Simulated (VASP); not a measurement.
Computed with PBE GGA with D3 dispersion (Becke-Johnson damping), VASP's PBE PAW potentials (set 64) (plane waves; VASP).

The input files of a VASP run:

File POSCAR:
```
MoS2 on Pd
1
    5.4732800000     0.0000000000     0.0000000000
   -2.7366400000     4.7400000000     0.0000000000
    0.0000000000     0.0000000000    27.8110780000
Pd Mo S
16 3 6
Direct
  0.0000000000   0.0000000000   0.2696770000
  0.1666670000   0.3333330000   0.3504320000
  0.3333330000   0.1666670000   0.4311870000
  0.0000000000   0.0000000000   0.5119430000
  0.0000000000   0.5000000000   0.2696770000
  0.1666670000   0.8333330000   0.3504320000
  0.3333330000   0.6666670000   0.4311870000
  0.0000000000   0.5000000000   0.5119430000
  0.5000000000   0.0000000000   0.2696770000
  0.6666670000   0.3333330000   0.3504320000
  0.8333330000   0.1666670000   0.4311870000
  0.5000000000   0.0000000000   0.5119430000
  0.5000000000   0.5000000000   0.2696770000
  0.6666670000   0.8333330000   0.3504320000
  0.8333330000   0.6666670000   0.4311870000
  0.5000000000   0.5000000000   0.5119430000
  0.3333330000   0.0000000000   0.6732700000
  0.6666670000   0.6666670000   0.6732700000
  0.0000000000   0.3333330000   0.6732700000
  0.3333330000   0.3333330000   0.7303230000
  0.3333330000   0.3333330000   0.6162180000
  0.6666670000   0.0000000000   0.7303230000
  0.6666670000   0.0000000000   0.6162180000
  0.0000000000   0.6666670000   0.7303230000
  0.0000000000   0.6666670000   0.6162180000
```

INCAR:
```
ENCUT = 350   # plane-wave cut-off (eV)
SYSTEM = MoS2 on Pd
LREAL = Auto   # projection in real space or not
DIPOL = 0.5 0.5 0.5
IDIPOL = 3
IVDW = 12
LMAXMIX = 4
NSW = 70
PREC = Normal
LCHARG = .FALSE.
SIGMA = 0.1   # width (eV)
LWAVE = .TRUE.
SYMPREC = 1E-4
ISIF = 2
IBRION = 2   # conjugate gradients
LASPH = .TRUE.
GGA = PE   # PBE
EDIFF = 1E-5
NELM = 100   # most electronic steps
ALGO = Normal   # blocked Davidson
NELMIN = 4
EDIFFG = -0.03   # ionic stop
LDIPOL = .TRUE.
ISMEAR = 1
```

KPOINTS:
```
Automatic
0
G
  5 5 1
0 0 0
```

POTCAR, in this order: Pd Mo S (PBE.64 set). Program: vasp_std.

The resulting files:

File OSZICAR:
```
...
DAV:   4    -0.145441266079E+03    0.55415E-01   -0.25920E+00  1504   0.595E+00    0.426E+00
DAV:   5    -0.145339047487E+03    0.10222E+00   -0.35232E-01  1480   0.256E+00    0.208E+00
DAV:   6    -0.145328662010E+03    0.10385E-01   -0.12192E-01  1448   0.151E+00    0.178E+00
DAV:   7    -0.145307156919E+03    0.21505E-01   -0.87708E-02  1560   0.108E+00    0.592E-01
DAV:   8    -0.145322163390E+03   -0.15006E-01   -0.69836E-02  1560   0.118E+00    0.132E+00
DAV:   9    -0.145307537003E+03    0.14626E-01   -0.40918E-02  1552   0.928E-01    0.488E-01
DAV:  10    -0.145306220799E+03    0.13162E-02   -0.13253E-02  1592   0.480E-01    0.219E-01
DAV:  11    -0.145306291038E+03   -0.70239E-04   -0.25176E-03  1376   0.205E-01    0.194E-01
DAV:  12    -0.145305989055E+03    0.30198E-03   -0.61107E-04  1432   0.123E-01    0.122E-01
DAV:  13    -0.145305957620E+03    0.31435E-04   -0.24120E-04  1472   0.637E-02    0.903E-02
DAV:  14    -0.145305974500E+03   -0.16881E-04   -0.39651E-04  1440   0.853E-02    0.820E-02
DAV:  15    -0.145305932443E+03    0.42057E-04   -0.22144E-04  1392   0.672E-02    0.316E-02
DAV:  16    -0.145305939895E+03   -0.74524E-05   -0.27957E-05   816   0.271E-02
  25 F= -.15821356E+03 E0= -.15820583E+03  d E =-.775156E-01
       N       E                     dE             d eps       ncg     rms          rms(c)
DAV:   1    -0.145316246503E+03   -0.10314E-01   -0.21202E+01  1280   0.106E+01    0.790E-01
DAV:   2    -0.145471188466E+03   -0.15494E+00   -0.82950E-01  1480   0.314E+00    0.393E+00
DAV:   3    -0.145344660833E+03    0.12653E+00   -0.62121E-01  1512   0.290E+00    0.844E-01
DAV:   4    -0.145356008820E+03   -0.11348E-01   -0.14038E-01  1488   0.149E+00    0.141E+00
DAV:   5    -0.145340939818E+03    0.15069E-01   -0.44820E-02  1512   0.906E-01    0.383E-01
DAV:   6    -0.145343018461E+03   -0.20786E-02   -0.11442E-02  1520   0.470E-01    0.571E-01
DAV:   7    -0.145341840598E+03    0.11779E-02   -0.10103E-02  1440   0.421E-01    0.421E-01
DAV:   8    -0.145340411765E+03    0.14288E-02   -0.63022E-03  1600   0.351E-01    0.165E-01
DAV:   9    -0.145340360461E+03    0.51304E-04   -0.16860E-03  1424   0.178E-01    0.109E-01
DAV:  10    -0.145340306731E+03    0.53730E-04   -0.40298E-04  1480   0.103E-01    0.704E-02
DAV:  11    -0.145340329627E+03   -0.22896E-04   -0.86270E-05  1152   0.455E-02    0.696E-02
DAV:  12    -0.145340307424E+03    0.22203E-04   -0.29285E-04  1480   0.775E-02    0.383E-02
DAV:  13    -0.145340296515E+03    0.10910E-04   -0.54994E-05   904   0.339E-02    0.181E-02
DAV:  14    -0.145340293433E+03    0.30816E-05   -0.14000E-05   792   0.196E-02
  26 F= -.15822062E+03 E0= -.15821362E+03  d E =-.845790E-01
       N       E                     dE             d eps       ncg     rms          rms(c)
DAV:   1    -0.145339483827E+03    0.81269E-03   -0.41717E+00  1280   0.487E+00    0.565E-01
DAV:   2    -0.145350716449E+03   -0.11233E-01   -0.87469E-02  1432   0.101E+00    0.814E-01
DAV:   3    -0.145389726747E+03   -0.39010E-01   -0.32777E-01  1664   0.202E+00    0.228E+00
DAV:   4    -0.145347463180E+03    0.42264E-01   -0.14836E-01  1704   0.140E+00    0.661E-01
DAV:   5    -0.145345738359E+03    0.17248E-02   -0.13833E-02  1576   0.498E-01    0.376E-01
DAV:   6    -0.145345927559E+03   -0.18920E-03   -0.10666E-02  1680   0.485E-01    0.330E-01
DAV:   7    -0.145345207177E+03    0.72038E-03   -0.45947E-03  1488   0.300E-01    0.180E-01
DAV:   8    -0.145345129067E+03    0.78110E-04   -0.27509E-03  1648   0.262E-01    0.136E-01
DAV:   9    -0.145344986780E+03    0.14229E-03   -0.14722E-03  1616   0.175E-01    0.718E-02
DAV:  10    -0.145344948101E+03    0.38678E-04   -0.26140E-04  1472   0.775E-02    0.244E-02
DAV:  11    -0.145344952310E+03   -0.42082E-05   -0.33968E-05   864   0.275E-02
  27 F= -.15822936E+03 E0= -.15822222E+03  d E =-.873930E-02
       N       E                     dE             d eps       ncg     rms          rms(c)
DAV:   1    -0.145343499899E+03    0.14482E-02   -0.46145E-01  1280   0.162E+00    0.195E-01
DAV:   2    -0.145346568574E+03   -0.30687E-02   -0.17525E-02  1488   0.472E-01    0.525E-01
DAV:   3    -0.145345446414E+03    0.11222E-02   -0.32762E-02  1544   0.634E-01    0.433E-01
DAV:   4    -0.145344587084E+03    0.85933E-03   -0.60127E-03  1512   0.308E-01    0.263E-01
DAV:   5    -0.145344193789E+03    0.39330E-03   -0.17230E-03  1536   0.187E-01    0.139E-01
DAV:   6    -0.145344194598E+03   -0.80920E-06   -0.14422E-03  1760   0.173E-01    0.106E-01
DAV:   7    -0.145344184735E+03    0.98637E-05   -0.53089E-04  1472   0.960E-02    0.815E-02
DAV:   8    -0.145344097638E+03    0.87097E-04   -0.30945E-04  1480   0.849E-02    0.180E-02
DAV:   9    -0.145344109612E+03   -0.11974E-04   -0.45097E-05  1128   0.266E-02    0.182E-02
DAV:  10    -0.145344108220E+03    0.13919E-05   -0.18857E-05   744   0.236E-02
  28 F= -.15822988E+03 E0= -.15822267E+03  d E =-.926096E-02
       N       E                     dE             d eps       ncg     rms          rms(c)
DAV:   1    -0.145339658759E+03    0.44509E-02   -0.29595E+00  1280   0.411E+00    0.479E-01
DAV:   2    -0.145344626951E+03   -0.49682E-02   -0.47788E-02  1432   0.745E-01    0.355E-01
DAV:   3    -0.145379330496E+03   -0.34704E-01   -0.15931E-01  1720   0.158E+00    0.208E+00
DAV:   4    -0.145346260102E+03    0.33070E-01   -0.20202E-01  1784   0.142E+00    0.692E-01
DAV:   5    -0.145343845072E+03    0.24150E-02   -0.19170E-02  1576   0.511E-01    0.257E-01
DAV:   6    -0.145343861175E+03   -0.16103E-04   -0.70287E-03  1848   0.386E-01    0.273E-01
DAV:   7    -0.145343817994E+03    0.43181E-04   -0.24507E-03  1544   0.210E-01    0.223E-01
DAV:   8    -0.145343259194E+03    0.55880E-03   -0.18195E-03  1632   0.202E-01    0.530E-02
DAV:   9    -0.145343324813E+03   -0.65619E-04   -0.31231E-04  1432   0.646E-02    0.462E-02
DAV:  10    -0.145343317137E+03    0.76759E-05   -0.17382E-04  1360   0.635E-02    0.255E-02
DAV:  11    -0.145343317784E+03   -0.64676E-06   -0.40902E-05   800   0.285E-02
  29 F= -.15823187E+03 E0= -.15822441E+03  d E =-.198959E-02
       N       E                     dE             d eps       ncg     rms          rms(c)
DAV:   1    -0.145344295807E+03   -0.97867E-03   -0.27545E-01  1280   0.125E+00    0.146E-01
DAV:   2    -0.145345942930E+03   -0.16471E-02   -0.90420E-03  1496   0.344E-01    0.381E-01
DAV:   3    -0.145345200417E+03    0.74251E-03   -0.16318E-02  1560   0.450E-01    0.283E-01
DAV:   4    -0.145344904948E+03    0.29547E-03   -0.33347E-03  1544   0.222E-01    0.183E-01
DAV:   5    -0.145344640357E+03    0.26459E-03   -0.84757E-04  1568   0.134E-01    0.652E-02
DAV:   6    -0.145344666637E+03   -0.26280E-04   -0.44413E-04  1536   0.981E-02    0.781E-02
DAV:   7    -0.145344660520E+03    0.61170E-05   -0.23258E-04  1512   0.706E-02    0.542E-02
DAV:   8    -0.145344629705E+03    0.30815E-04   -0.15719E-04  1384   0.586E-02    0.195E-02
DAV:   9    -0.145344635246E+03   -0.55409E-05   -0.34880E-05   784   0.250E-02
  30 F= -.15823234E+03 E0= -.15822498E+03  d E =-.245701E-02
       N       E                     dE             d eps       ncg     rms          rms(c)
DAV:   1    -0.145344916959E+03   -0.28725E-03   -0.21870E-01  1280   0.112E+00    0.155E-01
DAV:   2    -0.145345279801E+03   -0.36284E-03   -0.41779E-03  1424   0.195E-01    0.105E-01
DAV:   3    -0.145345477623E+03   -0.19782E-03   -0.14401E-03  1536   0.170E-01    0.173E-01
DAV:   4    -0.145345338781E+03    0.13884E-03   -0.17204E-03  1504   0.169E-01    0.122E-01
DAV:   5    -0.145345587215E+03   -0.24843E-03   -0.32452E-03  1552   0.196E-01    0.206E-01
DAV:   6    -0.145345361442E+03    0.22577E-03   -0.30806E-03  1696   0.207E-01    0.118E-01
DAV:   7    -0.145345274699E+03    0.86743E-04   -0.40434E-04  1408   0.837E-02    0.521E-02
DAV:   8    -0.145345242100E+03    0.32599E-04   -0.11973E-04  1024   0.510E-02    0.905E-03
DAV:   9    -0.145345250144E+03   -0.80438E-05   -0.23058E-05   808   0.170E-02
  31 F= -.15823286E+03 E0= -.15822543E+03  d E =-.522948E-03
```

**OUTCAR**
```
------------------------ aborting loop because EDIFF is reached ----------------------------------------
 Edisp (eV)  -12.88761
  FORCE on cell =-STRESS in cart. coord.  units (eV):
  Direction    XX          YY          ZZ          XY          YZ          ZX
  --------------------------------------------------------------------------------------
  Total      -5.95959    -5.95959    -1.92630     0.00000     0.00000     0.00000
  in kB     -13.23375   -13.23376    -4.27751     0.00001     0.00000     0.00000
  external pressure =      -10.25 kB  Pullay stress =        0.00 kB
  volume of cell :      721.51
      direct lattice vectors                 reciprocal lattice vectors
     5.473280000  0.000000000  0.000000000     0.182705800  0.105485232  0.000000000
    -2.736640000  4.740000000  0.000000000     0.000000000  0.210970464  0.000000000
     0.000000000  0.000000000 27.811078000     0.000000000  0.000000000  0.035956895
 POSITION                                       TOTAL-FORCE (eV/Angst)
 -----------------------------------------------------------------------------------
     -0.00000      0.00000      7.67268        -0.000000      0.000000     -0.009506
      0.00184      1.58117      9.96042        -0.003109     -0.000935     -0.012079
      1.38099      0.77347     12.22765        -0.007068      0.000167      0.006507
     -0.00000      0.00000     14.50936        -0.000000      0.000000      0.016923
      4.10485      2.36952      7.66298        -0.002097     -0.004030     -0.001272
     -1.36822      3.94782      9.96042         0.000745      0.003160     -0.012079
     -0.00000      3.16000     12.22173         0.000000      0.000000     -0.017205
      4.08326      2.40547     14.52164         0.000319     -0.000207     -0.007728
      2.73628      0.00034      7.66298        -0.002442      0.003831     -0.001272
      2.73664      1.58000      9.95873        -0.000000      0.000000      0.011859
      4.11294      0.80924     12.22765         0.003389     -0.006205      0.006507
      2.77821      0.00106     14.52164        -0.000338     -0.000173     -0.007728
      1.36879      2.37015      7.66298         0.004539      0.000199     -0.001272
      1.36638      3.95101      9.96042         0.002365     -0.002225     -0.012079
      2.71598      3.15729     12.22765         0.003679      0.006037      0.006507
      1.34846      2.33347     14.52164         0.000020      0.000380     -0.007728
      1.82577      0.00039     18.33337        -0.019104     -0.003875      0.002578
      1.82409      3.15864     18.33337         0.006196      0.018482      0.002578
      4.56005      1.58097     18.33337         0.012908     -0.014607      0.002578
      0.91275      1.58073     19.89659        -0.003589     -0.002288      0.003519
      0.91505      1.58480     16.75013        -0.001564      0.000256      0.007784
      3.64795      0.00010     19.89659         0.003776     -0.001964      0.003519
      3.64328      0.00005     16.75013         0.000560     -0.001483      0.007784
      3.64922      3.15917     19.89659        -0.000187      0.004252      0.003519
      3.65160      3.15515     16.75013         0.001004      0.001227      0.007784
 -----------------------------------------------------------------------------------
    total drift:                                0.000024      0.000018     -0.059831
  FREE ENERGIE OF THE ION-ELECTRON SYSTEM (eV)
  ---------------------------------------------------
  free  energy   TOTEN  =      -158.2328610810 eV

  energy  without entropy=     -158.2105579198  energy(sigma->0) =     -158.22542669

 reached required accuracy - stopping structural energy minimisation
```
(Selected blocks of OUTCAR.)

CONTCAR:
```
MoS2 on Pd
   1.00000000000000
     5.4732799999999999    0.0000000000000000    0.0000000000000000
    -2.7366400000000000    4.7400000000000002    0.0000000000000000
     0.0000000000000000    0.0000000000000000   27.8110779999999984
  Pd              Mo              S
    16     3     6
Direct
     0.0000000000000000    0.0000000000000000    0.2758856720642071
     0.1671276258887103    0.3335812175511968    0.3581456946539996
     0.3339045279740772    0.1631787984649961    0.4396681996194454
     0.0000000000000000    0.0000000000000000    0.5217115930922132
     0.9999292862871342    0.4998982036429893    0.2755370302490038
     0.1664545916624768    0.8328723741112898    0.3581456946539996
     0.3333330000000032    0.6666669999999968    0.4394553399846309
     0.9997758495972486    0.5074822271481583    0.5221529897755600
     0.4999689173558554    0.0000707137128659    0.2755370302490038
     0.6666669999999968    0.3333330000000032    0.3580849570574629
     0.8368212015350036    0.1707267295090715    0.4396681996194454
     0.5077063775509104    0.0002241504027517    0.5221529897755600
     0.5001017963570105    0.5000310826441444    0.2755370302490038
     0.6664187824488033    0.8335454083375231    0.3581456946539996
     0.8292732704909285    0.6660954720259228    0.4396681996194454
     0.4925177728518417    0.4922936224490900    0.5221529897755600
     0.3336210968626117    0.0000831106807816    0.6592109784928940
     0.6664620138181697    0.6663789031373883    0.6592109784928940
     0.9999168893192183    0.3335379861818301    0.6592109784928940
     0.3335092511318919    0.3334881841813409    0.7154196548423126
     0.3343573291963480    0.3343465713134626    0.6022825983006213
     0.6665118158186588    0.0000210669505507    0.7154196548423126
     0.6656534286865375    0.0000107578828852    0.6022825983006213
     0.9999789330494493    0.6664907488681083    0.7154196548423126
     0.9999892421171147    0.6656426708036522    0.6022825983006213
```

**OUTCAR**
```
 val. band max:        2.2406928104   @ k =   0.2000  -0.0000   0.0000

 cond. band min:       2.2761253746   @ k =   0.2000   0.2000   0.0000


 Fermi energy:         2.2409055595

 k-point     1 :       0.0000    0.0000    0.0000
  band No.  band energies     occupation
      1     -13.1736      2.00000
      2     -11.8907      2.00000
      3     -11.1990      2.00000
      4     -11.1990      2.00000
      5     -10.5905      2.00000
      6     -10.5905      2.00000
      7      -5.1913      2.00000
      8      -4.4204      2.00000
      9      -4.4121      2.00000
     10      -4.3105      2.00000
     11      -3.7841      2.00000
     12      -3.7841      2.00000
     13      -3.6626      2.00000
     14      -3.6626      2.00000
     15      -3.3335      2.00000
     16      -3.1626      2.00000
     17      -3.1424      2.00000
     18      -2.9239      2.00000
     19      -2.8567      2.00000
     20      -2.8567      2.00000
     21      -2.8464      2.00000
     22      -2.7233      2.00000
     23      -2.6763      2.00000
     24      -2.6748      2.00000
     25      -2.6748      2.00000
     26      -2.5357      2.00000
     27      -2.5357      2.00000
     28      -2.5235      2.00000
     29      -2.4269      2.00000
     30      -2.4190      2.00000
     31      -2.4190      2.00000
     32      -2.1996      2.00000
     33      -2.1996      2.00000
     34      -2.1899      2.00000
     35      -2.0276      2.00000
     36      -2.0276      2.00000
     37      -1.6724      2.00000
     38      -1.5966      2.00000
     39      -1.5966      2.00000
     40      -1.5171      2.00000
     41      -1.3642      2.00000
     42      -1.3642      2.00000
     43      -1.2715      2.00000
     44      -1.2715      2.00000
     45      -0.9692      2.00000
     46      -0.7595      2.00000
     47      -0.7595      2.00000
     48      -0.7586      2.00000
     49      -0.6877      2.00000
     50      -0.5798      2.00000
     51      -0.5798      2.00000
...
```

The cell is a stack of two materials on one in-plane lattice. It is a metal: the "val. band max" and "cond. band min" lines give only the levels nearest the Fermi energy on the 5 × 5 × 1 mesh, not a band gap.
